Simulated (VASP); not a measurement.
Computed with LDA (Ceperley-Alder, Perdew-Zunger), VASP's LDA PAW potentials (set 64) (plane waves; VASP 6.6.1).

A VASP calculation is set up with these files.

INCAR:
```
ALGO = Normal
EDIFF = 1E-6
EDIFFG = -0.02
ENCUT = 520
IBRION = 2
ISIF = 3
ISMEAR = 1
LASPH = T
LCHARG = F
LMAXMIX = 4
LREAL = F
LWAVE = F
NELM = 100
NSW = 60
PREC = Accurate
SIGMA = 0.1
SYSTEM = Cu3N
```

File POSCAR:
```
Cu3N
1
    3.7318363136    -0.0000000000     0.0000000000
   -0.0000000000     3.7318363136     0.0000000000
   -0.0000000000    -0.0000000000     3.7318363136
Cu N
3 1
Direct
  0.0000000000   0.0000000000   0.5000000000
  0.5000000000   0.0000000000   0.0000000000
  0.0000000000   0.5000000000   0.0000000000
  0.0000000000   0.0000000000   0.0000000000
```

### KPOINTS
```
Automatic mesh
0
Gamma
 8 8 8
```

POTCAR, in this order: Cu N (LDA.64 set). Program: vasp_std.

**Question.** What will the output report for the number of irreducible k-points (NKPTS), largest plane-wave count, number of space-group operations, FFT grid (NGX, NGY, NGZ)?

**Answer.** 
```json
{
 "number of irreducible k-points (NKPTS)": "35",
 "largest_plane_wave_count": "1420",
 "number_of_space_group_operations": "48",
 "FFT grid (NGX, NGY, NGZ)": "28 × 28 × 28"
}
```

The structure comes from a computed database's Cu3N entry (Pm-3m); how it stands against other phases isn't given here. This run relaxes it. Symmetry was kept, so distortions that lower it aren't found. The start is the result of an earlier pass.
